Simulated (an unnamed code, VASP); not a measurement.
## Te3As2: VASP beside the unnamed code

Aim: how closely do two programs agree when they are given the same cell, functional and k mesh? The cell is taken from a series of runs on this material, whose earlier steps may have relaxed, scaled, displaced or heated it; both programs get it as it stands.

Method: plane waves, with VASP 6.6.1 beside it; PBE0, in the unnamed code.

## 1. The starting structure

The cell holds 5 atoms: 3 Te and 2 As. Its edges and angles: a = 4.068 Å, b = 4.068 Å, c = 37.100 Å, α = 90.0°, β = 90.0°, γ = 120.0°. Vacuum lies along c.

## 2. VASP: single point, PBE0

A single point takes one fixed geometry, so differences don't come from the geometry; what else differs is listed under the comparison.

Lines of VASP's logs that name or quote its potential files are left out.

The run reads the wave functions of an earlier VASP run, which isn't shown here.

File INCAR:

```
SYSTEM = Te3As2
PREC = Accurate
ENCUT = 400
EDIFF = 1E-06
NELM = 100
ISMEAR = 0
SIGMA = 0.01
LREAL = .FALSE.
ALGO = Normal
LHFCALC = .TRUE.
AEXX = 0.25
GGA = PE
LASPH = .TRUE.
NBANDS = 20
PRECFOCK = Fast
LORBIT = 11
LWAVE = .FALSE.
LCHARG = .FALSE.
ISIF = 2
LDIPOL = .TRUE.
IDIPOL = 3
DIPOL = 0.5 0.5 0.5
LVHAR = .TRUE.
```

File POSCAR:

```
Te3As2
1.0
    4.0679918065      0.0000000000      0.0000000000
   -2.0339959032      3.5229842468      0.0000000000
    0.0000000000      0.0000000000     37.1000000000
Te As
3 2
Direct
    0.0000000000      0.0000000000      0.5000000000
    0.6666666667      0.3333333333      0.5934760859
    0.3333333333      0.6666666667      0.4065239141
    0.3333333333      0.6666666667      0.5501909022
    0.6666666667      0.3333333333      0.4498090978
```

File KPOINTS:

```
Automatic mesh
0
Gamma
3 3 1
0 0 0
```

Potentials, in the order of the species: Te and As (PBE family, release 64).

Launch:

```bash
$ export OMP_NUM_THREADS=3
$ mpirun -np 1 vasp_std
```

Numbers of over 12 decimals in the logs are rounded to 6 here.

The log of the run:

```text
[banner, memory and clock lines left out]
running    1 mpi-ranks, on    1 nodes
 distrk:  each k-point on    1 cores,    1 groups
 distr:  one band on    1 cores,    1 groups
 Offloading initialized ...    1 GPUs detected
 POSCAR found type information on POSCAR TeAs
 POSCAR found :  2 types and       5 ions
 LDA part: xc-table for (Slater+PW92), standard interpolation
 found WAVECAR, reading the header
 POSCAR, INCAR and KPOINTS ok, starting setup
 FFT: planning ... GRIDC
 FFT: planning ... GRID_SOFT
 FFT: planning ... GRID
 reading WAVECAR
 the WAVECAR file was read successfully
 initial charge from wavefunction
 entering main loop
       N       E                     dE             d eps       ncg     rms          rms(c)
DAV:   1    -0.255959898055E+02   -0.25596E+02   -0.32700E+00   120   0.116E+01    0.172E+01
DAV:   2    -0.256112510774E+02   -0.15261E-01   -0.77946E-02   160   0.196E+00    0.114E+01
DAV:   3    -0.256038891912E+02    0.73619E-02   -0.13723E-02   136   0.593E-01    0.708E+00
DAV:   4    -0.256035603902E+02    0.32880E-03   -0.57051E-03   144   0.363E-01    0.428E+00
DAV:   5    -0.256034440760E+02    0.11631E-03   -0.66194E-04   152   0.137E-01    0.260E+00
DAV:   6    -0.256033557175E+02    0.88359E-04   -0.21075E-04   136   0.690E-02    0.159E+00
DAV:   7    -0.256033489713E+02    0.67461E-05   -0.73196E-05   144   0.438E-02    0.977E-01
DAV:   8    -0.256033524796E+02   -0.35082E-05   -0.21717E-05   132   0.237E-02    0.594E-01
DAV:   9    -0.256033546607E+02   -0.21811E-05   -0.55542E-06   136   0.113E-02    0.359E-01
DAV:  10    -0.256033553545E+02   -0.69388E-06   -0.10719E-06    88   0.694E-03
   1 F= -.25603355E+02 E0= -.25603355E+02  d E =-.603359E-25
```

Hardware: 1 × NVIDIA H100 80GB HBM3 (shared with other runs) with 1 MPI rank × 3 threads of AMD EPYC 7R13 (Zen 3), shared host.

From OUTCAR (step 2):

```text
ion  position               nearest neighbor table
   1  0.000  0.000  0.500-   4 3.00   5 3.00   4 3.00   5 3.00   5 3.00   4 3.00
   2  0.667  0.333  0.593-   4 2.85   4 2.85   4 2.85
   3  0.333  0.667  0.407-   5 2.85   5 2.85   5 2.85
   4  0.333  0.667  0.550-   2 2.85   2 2.85   2 2.85   1 3.00   1 3.00   1 3.00
   5  0.667  0.333  0.450-   3 2.85   3 2.85   3 2.85   1 3.00   1 3.00   1 3.00

  LATTYP: Found a hexagonal cell.
 ALAT       =     4.0679918065
 C/A-ratio  =     9.1199790375

 Subroutine GETGRP returns: Found 12 space group operations
 (whereof 12 operations were pure point group operations)

The static configuration has the point symmetry D_3d.

 Found      3 irreducible k-points:

   k-points           NKPTS =      3   k-points in BZ     NKDIM =      9   number of bands    NBANDS=     20

   dimension x,y,z NGX =    28 NGY =   28 NGZ =  250
   dimension x,y,z NGXF=    56 NGYF=   56 NGZF=  500

   ENCUT  =  400.0 eV  29.40 Ry    5.42 a.u.   6.63  6.63 60.50*2*pi/ulx,y,z

   NELECT =      28.0000    total number of electrons

 k-points in reciprocal lattice and weights: Automatic mesh
   0.00000000  0.00000000  0.00000000       0.111
   0.33333333  0.00000000  0.00000000       0.667
   0.33333333  0.33333333  0.00000000       0.222

  exchange ACFDT corr.  =         0.00000000  see jH, gK, PRB 81, 115126

 dipolmoment           0.000000      0.000000      0.000000 electrons x Angstroem

 average (electrostatic) potential at core
       1 -91.9828       2 -92.3179       3 -92.3179       4 -53.6270       5 -53.6270

 E-fermi :  -3.1543

 k-point     1 :       0.0000    0.0000    0.0000
  band No.  band energies     occupation
    ...
     10      -4.5112      2.00000
     11      -4.1411      2.00000
     12      -3.4698      2.00000
     13      -3.2260      2.00000
     14      -3.2260      2.00000
     15      -0.9366      0.00000
     16      -0.7264      0.00000
     17      -0.7264      0.00000
     18       0.7261      0.00000
     19       0.7261      0.00000
    ...

 k-point     2 :       0.3333    0.0000    0.0000
  band No.  band energies     occupation
    ...
     10      -5.5925      2.00000
     11      -5.2586      2.00000
     12      -4.1584      2.00000
     13      -3.4451      2.00000
     14      -3.3669      2.00000
     15      -0.4981      0.00000
     16       0.0310      0.00000
     17       0.1987      0.00000
     18       1.6958      0.00000
     19       1.8760      0.00000
    ...

 k-point     3 :       0.3333    0.3333    0.0000
  band No.  band energies     occupation
    ...
     10      -6.1838      2.00000
     11      -6.1838      2.00000
     12      -4.3951      2.00000
     13      -3.3839      2.00000
     14      -3.3839      2.00000
     15      -0.1915      0.00000
     16       0.4647      0.00000
     17       0.4647      0.00000
     18       2.0336      0.00000
     19       2.8528      0.00000
    ...

  Total       -2.3304595     -2.3304595     -3.8668692     -0.0000000      0.0000000      0.0000000
  in kB       -7.0224308     -7.0224308    -11.6521316     -0.0000000      0.0000000      0.0000000
  external PRESSURE =      -8.5656644 kB  Pullay stress =       0.0000000 kB

  energy-cutoff  :      400.00
  volume of cell :      531.70
      direct lattice vectors                 reciprocal lattice vectors
     4.067991807  0.000000000  0.000000000     0.245821537  0.141925131 -0.000000000
    -2.033995903  3.522984247  0.000000000     0.000000000  0.283850262  0.000000000
     0.000000000  0.000000000 37.100000000     0.000000000 -0.000000000  0.026954178

 POSITION                                       TOTAL-FORCE (eV/Angst)
 -----------------------------------------------------------------------------------
      0.00000      0.00000     18.55000        -0.000000      0.000000      0.000000
      2.03400      1.17433     22.01796        -0.000000      0.000000     -0.787474
     -0.00000      2.34866     15.08204        -0.000000      0.000000      0.787474
     -0.00000      2.34866     20.41208         0.000000      0.000000      0.461516
      2.03400      1.17433     16.68792         0.000000     -0.000000     -0.461516
 -----------------------------------------------------------------------------------
    total drift:                               -0.000000      0.000000      0.000001

  FREE ENERGIE OF THE ION-ELECTRON SYSTEM (eV)
  ---------------------------------------------------
  free  energy   TOTEN  =       -25.6033553545 eV

  energy  without entropy=      -25.6033553545  energy(sigma->0) =      -25.60335535

 vacuum level on the upper side and lower side of the slab         2.783         2.783

 total charge
# of ion       s       p       d       tot
------------------------------------------
    1        1.339   2.070   0.033   3.441
    2        1.360   2.003   0.028   3.390
    3        1.360   2.003   0.028   3.390
    4        1.403   1.132   0.059   2.595
    5        1.403   1.132   0.059   2.595
--------------------------------------------------
tot          6.864   8.340   0.207  15.411
```

## 3. The unnamed code: single point, PBE0

The unnamed code runs on its PAW soft_1 files.

The same cell, functional and mesh now go to the unnamed code, which takes its cutoff from its data sets.

File input.yaml:

```yaml
crystal:
  lattice:
    - [4.0679918065, 0.0, 0.0]
    - [-2.0339959032, 3.5229842468, 0.0]
    - [0.0, 0.0, 37.1]
  atoms:
    - { symbol: Te, position: [0.0, 0.0, 0.5] }
    - { symbol: As, position: [0.3333333333, 0.6666666667, 0.5501909022] }
    - { symbol: As, position: [0.6666666667, 0.3333333333, 0.4498090978] }
    - { symbol: Te, position: [0.6666666667, 0.3333333333, 0.5934760859] }
    - { symbol: Te, position: [0.3333333333, 0.6666666667, 0.4065239141] }
  periodic: [true, true, false]
kpoints:
  mp_grid: { grid: [3, 3, 1] }
  band_path:
    path:
      - [0.0, 0.0, 0.0]
      - [0.5, 0.0, 0.0]
      - [0.3333333333, 0.3333333333, 0.0]
      - [0.1, 0.1, 0.0]
      - [0.1, 0.0, 0.0]
    npoints: 1
hamiltonian:
  xc: pbe0
  pseudopotentials: { kind: paw, paw: { folder: soft_1 } }
scf:
  occupations: { method: fixed }
  n_extra_bands: 5
output:
  eigenvalues: true
  write_density: true
  write_potential: true
  elf: true
  volumetric_format: npy
```

Launch:

```bash
$ dft run input.yaml --threads 4 --pin off --max-ram 17510MiB --backend cpu --events-out ev --progress --plain --runs-dir out
```

The log of the run:

```text
scf.n_extra_bands = 5 over 39 filled bands (N_el = 78.0): the run solves 44 bands
Engine: dft, aarch64-unknown-linux-gnu
Pseudopotentials: kind: paw
Pseudopotential: Te, paw, valence charge 16, recommended cutoff 420 eV (normal), soft_1/Te.paw
Pseudopotential: As, paw, valence charge 15, recommended cutoff 420 eV (normal), soft_1/As.paw
Functional definition: PBE0
  parameter a = 0.25
  parameter kappa = 0.804
  parameter beta = 0.066725
  exchange = (1 - a)*pbe_x(kappa = kappa, mu = beta*pi^2/3) + a*exact_x
  correlation = pbe_c(beta = beta)
davidson cushion auto → on  (no smearing: the cushion is to keep the highest requested band from converging to the state above it; pin scf.eigensolver.cushion to override)
Crystal: 5 atoms, lattice volume = 531.698 Å³
Basis set: ecut = 420 eV, 10407 PW (Γ)
Bands: 44, of which v1, the nominal top of the filled ones, is band 39 counted from 1 (38 counted from 0)
Symmetry: 12 space group operations
Space group: P-3m1 (ITA 164), of the structure as read, at distance tolerance 8.1e-5 Å
k-points: 3 of 9
Non-local potential: Te, projectors of the file, l = 0: 2, l = 1: 2, l = 2: 2, l = 3: 1
Non-local potential: As, projectors of the file, l = 0: 2, l = 1: 2, l = 2: 3, l = 3: 1
PAW form: soft (Blöchl's): semilocal exchange-correlation on the pseudo side does not see the compensation charge
PAW frozen core: Te, regenerated for the run's functional, and the local potential with it (the file was generated under x = pbe(κ = 0.804, μ = 0.219515), c = pbe(β = 0.066725))
PAW frozen core: As, regenerated for the run's functional, and the local potential with it (the file was generated under x = pbe(κ = 0.804, μ = 0.219515), c = pbe(β = 0.066725))
PAW one-centre angular grid: Te, 590 points (default); XC on 64 Gauss nodes
PAW one-centre angular grid: As, 590 points (default); XC on 64 Gauss nodes
Initial density: superposition of atomic densities (neutral atoms: chi_scale 0, normalization atom)
Initial wavefunctions: pseudopotential atomic-orbital guess
Functional: x = pbe(κ = 0.804, μ = 0.219515), c = pbe(β = 0.066725), warm-up for x = 0.75 pbe(κ = 0.804, μ = 0.219515) + 0.25 exact, c = pbe(β = 0.066725)
iter 1 solved again at ethr=4.60e-4 eV; its pass at ethr=1.00e-1 eV (dr2=3.59e-1 eV) is discarded
SCF iter   1: F=—  HF=-30652.565999 eV  |F-HF|=—  |Δ(HF+E_count)|=         —  Δρ=7.70e-3  dr2=4.00e-1  ethr=4.60e-4  ⟨swp⟩=7.0  Hψ=795  notcnv=0
preconditioner: auto → none  [insulator: Δε(μ)=1.244 eV  Ē_g=7.677 eV  n_scr=88 (ndim 8)  ℏωp=8.5 eV  f_vac=0.707]
SCF iter   2: F=—  HF=-30652.745966 eV  |F-HF|=—  |Δ(HF+E_count)|=   1.80e-1  Δρ=6.24e-3  dr2=2.21e0  ethr=4.60e-4  ⟨swp⟩=4.0  Hψ=350  notcnv=0  recentre
SCF iter   3: F=—  HF=-30652.579181 eV  |F-HF|=—  |Δ(HF+E_count)|=   1.67e-1  Δρ=5.56e-3  dr2=5.25e-1  ethr=4.60e-4  ⟨swp⟩=4.3  Hψ=337  notcnv=0
SCF iter   4: F=—  HF=-30652.539870 eV  |F-HF|=—  |Δ(HF+E_count)|=   3.93e-2  Δρ=3.67e-3  dr2=4.96e-2  ethr=4.60e-4  ⟨swp⟩=3.0  Hψ=300  notcnv=0
iter 5 solved again at ethr=2.94e-6 eV; its pass at ethr=6.36e-5 eV (dr2=2.29e-3 eV) is discarded
SCF iter   5: F=—  HF=-30652.543820 eV  |F-HF|=—  |Δ(HF+E_count)|=   3.95e-3  Δρ=8.29e-4  dr2=2.31e-3  ethr=2.94e-6  ⟨swp⟩=3.0  Hψ=646  notcnv=0
SCF iter   6: F=—  HF=-30652.544399 eV  |F-HF|=—  |Δ(HF+E_count)|=   5.79e-4  Δρ=2.35e-4  dr2=2.12e-4  ethr=2.94e-6  ⟨swp⟩=3.0  Hψ=307  notcnv=0
SCF iter   7: F=-30652.544418 eV  HF=-30652.544423 eV  |F-HF|=4.95e-6  |Δ(HF+E_count)|=   2.37e-5  Δρ=8.35e-5  dr2=2.34e-5  ethr=2.71e-7  ⟨swp⟩=4.0  Hψ=389  notcnv=0
SCF 1 stopped early in 7 iterations: F = -30652.544418 eV  dr2 = 2.34e-5
  greatest PAW one-centre occupation: 0.999 electrons in one spin orbital (limit 2), on the As atom at site 2 (counted from 0), in its partial waves of l = 2
Initial density: handed on by an earlier stage of this run
Initial wavefunctions: those handed on with the density
Functional: x = 0.75 pbe(κ = 0.804, μ = 0.219515) + 0.25 exact, c = pbe(β = 0.066725)
Frozen-core exchange: fock
SCF iter   1: F=—  HF=-30664.980348 eV  |F-HF|=—  |Δ(HF+E_count)|=         —  Δρ=2.65e-3  dr2=4.54e-2  ethr=3.00e-7  ⟨swp⟩=10.3  Hψ=721  notcnv=0
preconditioner: auto → none  [insulator: Δε(μ)=2.374 eV  Ē_g=9.440 eV  n_scr=88 (ndim 8)  ℏωp=8.5 eV  f_vac=0.710]
[...]
SCF iter   3: F=—  HF=-30664.980264 eV  |F-HF|=—  |Δ(HF+E_count)|=   2.12e-2  Δρ=6.90e-4  dr2=3.33e-3  ethr=3.00e-7  ⟨swp⟩=5.0  Hψ=567  notcnv=0
SCF iter   4: F=—  HF=-30664.979292 eV  |F-HF|=—  |Δ(HF+E_count)|=   9.72e-4  Δρ=1.41e-4  dr2=2.08e-4  ethr=3.00e-7  ⟨swp⟩=4.0  Hψ=407  notcnv=0
SCF iter   5: F=—  HF=-30664.980069 eV  |F-HF|=—  |Δ(HF+E_count)|=   7.77e-4  Δρ=8.95e-5  dr2=1.24e-4  ethr=6.90e-8  ⟨swp⟩=4.7  Hψ=402  notcnv=0
SCF iter   6: F=-30664.980041 eV  HF=-30664.980048 eV  |F-HF|=6.61e-6  |Δ(HF+E_count)|=   2.17e-5  Δρ=1.39e-5  dr2=1.94e-5  ethr=6.90e-8  ⟨swp⟩=4.0  Hψ=337  notcnv=0
SCF 2 stopped early in 6 iterations: F = -30664.980041 eV  dr2 = 1.94e-5
hybrid outer 1: dexx = +2.676e-2 eV, tail = 2.08e-4 eV
Frozen-core exchange: fock
SCF iter   1: F=—  HF=-30664.979820 eV  |F-HF|=—  |Δ(HF+E_count)|=         —  Δρ=2.72e-5  dr2=1.68e-5  ethr=1.33e-6  ⟨swp⟩=2.7  Hψ=293  notcnv=0
preconditioner: auto → none  [insulator: Δε(μ)=2.355 eV  Ē_g=9.441 eV  n_scr=88 (ndim 8)  ℏωp=8.5 eV  f_vac=0.710]
iter 2 solved again at ethr=1.02e-9 eV; its pass at ethr=2.03e-8 eV (dr2=7.95e-7 eV) is discarded
SCF iter   2: F=—  HF=-30664.979824 eV  |F-HF|=—  |Δ(HF+E_count)|=   4.53e-6  Δρ=1.21e-5  dr2=1.75e-6  ethr=1.02e-9  ⟨swp⟩=2.0  Hψ=732  notcnv=0
SCF iter   3: F=—  HF=-30664.979828 eV  |F-HF|=—  |Δ(HF+E_count)|=   3.97e-6  Δρ=6.78e-6  dr2=6.36e-7  ethr=1.02e-9  ⟨swp⟩=4.7  Hψ=418  notcnv=0
SCF iter   4: F=—  HF=-30664.979828 eV  |F-HF|=—  |Δ(HF+E_count)|=   1.11e-7  Δρ=1.89e-6  dr2=1.56e-7  ethr=5.74e-10  ⟨swp⟩=3.0  Hψ=320  notcnv=0
SCF iter   5: F=-30664.979828 eV  HF=-30664.979828 eV  |F-HF|=1.69e-8  |Δ(HF+E_count)|=   2.88e-7  Δρ=1.54e-6  dr2=3.25e-8  ethr=1.26e-10  ⟨swp⟩=4.3  Hψ=352  notcnv=0
SCF 3 converged in 5 iterations: F = -30664.979828 eV  dr2 = 3.25e-8
hybrid outer 2: dexx = +6.732e-6 eV, tail = 2.27e-7 eV, Δε = 6.55e-3 eV (about 3.68e-4 eV left of the loop's levels)
the search or the solves at the SCF's close seem to have found levels that the self-consistency loop had missed (the run counts 1). By its estimate they hold under 1e-12 electrons; where the run keeps them, the occupations were computed again with them
NSCF: frozen V_eff on 5 k-points
WARN: The output density's exchange-correlation potential varies sharply where the density is thin. Do not read a vacuum level from v_tot or v_xc, or from such a field of the output density. On a cell that repeats whose density bears no net charge and no dipole along the vacuum's axis use v_es (v_loc + v_h of the components); under efield.dipole_correction with no amplitude use v_es + v_field, which holds any externa [...]
hybrid SCF converged: 2 outer / 11 inner (+7 warm-up), last move |dexx| = 6.73e-6 eV, tail = 2.27e-7 eV
Stability not checked: this state was not tested for a lower state beside it, because the functional holds exact exchange (a hybrid, or Hartree-Fock), whose exchange loop this test does not read (fock_operator; see scf.lower_state_search)
Free energy (F): -30664.979829 eV
Frozen-core exchange: fock
Harris-Foulkes:  -30664.979829 eV  (|F-HF|=1.69e-8)
Internal energy: -30664.979829 eV  (E = F + TS)
E sigma→0 (E₀):  -30664.979829 eV
Fermi energy:    -6.009277 eV
--- Per-component energies (eV) ---
  E_band       = -2575.763947
  E_kinetic    = 700.343255
  E_local      = -252276.934936  (includes V_loc(G=0)·N_el)
  E_nonlocal   = -595.600504
  E_hartree    = 125836.684923
  E_xc         = -389.338428
  E_vxc        = -347.059570  (∫ρ·V_xc dr)
  E_exx        = -288.621604  (= α·E_x^exact, valence–valence)
  E_paw        = -17876.152673  (= ΣΔE_a)
  E_vpaw       = -1152.676064  (= ΣTr[D̂ρ^β])
  E_aug_tail   = 0.000257  (compensation charges beyond the density's cutoff)
  E_ewald      = 114226.721545
  E_core_change = -2.081664  (= ΣΔE_core)
  E_smearing   = -0.000000  (= −TS)
  E_closure    = -0.000000  (closes the sum)
  Σ components = -30664.979829   (vs F -30664.979829, Δ=2.91e-11)
--- Band table (eV) ---
  k-point 0: bands = [... 35 lower, -6.8861, -6.2161, -6.0093, -6.0093, -3.6543, -3.5258, -3.5258, -2.0950, ... 1 higher]
  k-point 1: bands = [... 35 lower, -8.0154, -6.9545, -6.2307, -6.1563, -3.2370, -2.7539, -2.5550, -1.0791, ... 1 higher]
  k-point 2: bands = [... 35 lower, -8.9487, -7.1868, -6.1755, -6.1755, -2.9391, -2.2934, -2.2934, -0.7624, ... 1 higher]
  the weakly bound empty levels are not read free of the cell's end (exact_exchange)
```

Wall time 98 s (4 threads of Arm Neoverse V2, shared host); peak memory 4 GiB.

In the SCF lines HF is the Harris–Foulkes energy and dr2 the Hartree energy of the density residual, in eV; the loop may stop once dr2 is under the threshold and the program's other checks hold. Hψ counts applications of the Hamiltonian.

## 4. Comparison

Known differences besides the potentials themselves: exact exchange at q = 0 is treated differently, which shows on coarse meshes; VASP keeps PBE cores, the unnamed code makes them for the functional; fixed occupations in the unnamed code, narrow Gaussian smearing in VASP; the unnamed code cuts the interaction across the vacuum, VASP repeats the sheet with a dipole correction (LDIPOL); the data sets hold 78 valence electrons in the unnamed code (on its PAW soft_1 files) and 28 in VASP; the cutoff is 420 eV in the unnamed code and 400 eV in VASP; VASP takes a coarser grid for exact exchange (PRECFOCK = Fast). Total energies have different zeros and are not compared.

Compared:

```tsv
quantity	unnamed code	VASP	difference
gap on the k mesh (eV)	2.355	2.289	+0.066
```

A gap on the mesh is an upper bound, since the band edges may lie between its points. Where the cell holds vacuum, a pressure given here is an average over it and none of the material.

## 5. Results

```yaml
difference_in_gap_on_the_k_mesh_single_point_pbe0: 0.066 eV
```

In words: The difference in gap on the k mesh is 0.066 eV (single point, PBE0), within the 0.08 eV picked in this series as the mark of a large difference. The data sets hold unlike numbers of valence electrons (78 in the unnamed code and 28 in VASP), so part of the differences may come from the potentials. Such differences can come from data sets, numerical settings and the points named under the comparisons, not from the functional's error against experiment.

[Lines on the potential files, build, host, timing and source positions are cut from VASP's logs without a mark.]

[Logs are printed without paths, hosts, clocks, repeated set-up lines and the standing remarks that a program may print on its own settings, such as how far it seeks lower states.]

[Hosts, paths, dates, database ids (printed as entryN), source tags and the programs' standing remarks are cut or masked in the printed files.]

[VASP runs that did not converge can be left out without a line of their own.]
